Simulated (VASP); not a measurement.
The cell holds one HfN (rock salt) (110) slab, with vacuum along c, ions free to move until forces fall under 0.03 eV/Å, no reconstruction beyond this cell, dipole correction on.

Here is the system:

```yaml
crystal:
  lattice:
    - [3.20630, 0.00000, 0.00000]
    - [0.00000, 4.53439, 0.00000]
    - [0.00000, 0.00000, 31.07922]
  atoms:
    - { symbol: Hf, position: [0.00000, 0.00000, 0.26960] }
    - { symbol: Hf, position: [0.50000, 0.50000, 0.31648] }
    - { symbol: Hf, position: [0.00000, 0.00000, 0.37002] }
    - { symbol: Hf, position: [0.50000, 0.50000, 0.42301] }
    - { symbol: Hf, position: [0.00000, 0.00000, 0.47484] }
    - { symbol: Hf, position: [0.50000, 0.50000, 0.52516] }
    - { symbol: Hf, position: [0.00000, 0.00000, 0.57699] }
    - { symbol: Hf, position: [0.50000, 0.50000, 0.62998] }
    - { symbol: Hf, position: [0.00000, 0.00000, 0.68352] }
    - { symbol: Hf, position: [0.50000, 0.50000, 0.73040] }
    - { symbol: N, position: [0.50000, 0.00000, 0.31820] }
    - { symbol: N, position: [0.00000, 0.50000, 0.27073] }
    - { symbol: N, position: [0.50000, 0.00000, 0.42249] }
    - { symbol: N, position: [0.00000, 0.50000, 0.37113] }
    - { symbol: N, position: [0.50000, 0.00000, 0.52620] }
    - { symbol: N, position: [0.00000, 0.50000, 0.47380] }
    - { symbol: N, position: [0.50000, 0.00000, 0.62887] }
    - { symbol: N, position: [0.00000, 0.50000, 0.57751] }
    - { symbol: N, position: [0.50000, 0.00000, 0.72927] }
    - { symbol: N, position: [0.00000, 0.50000, 0.68180] }
```

Computed with PBE GGA, VASP's PBE PAW potentials (set 64) (plane waves; VASP). Settings: 450 eV cut-off, 9×6×1 Γ-centred mesh, first-order Methfessel-Paxton smearing of 0.10 eV, potentials Hf_pv N.

Slab and bulk use different k-meshes, so the surface energy is good to a few per cent at best. Unless said otherwise, spin-orbit coupling is left out, though it shifts the bands of the heavy elements here.

### Question
Predict its surface energy, work function, band gap (on the k-mesh).

### Answer

| Property | Value |
|---|---|
| surface energy | 166 meV/Å² |
| work function | 3.72 eV |
| band gap (on the k-mesh) | none (metal, semimetal or under 0.01 eV) |

The cell is a thin slab with vacuum, built from HfN (rock salt): (110) face.
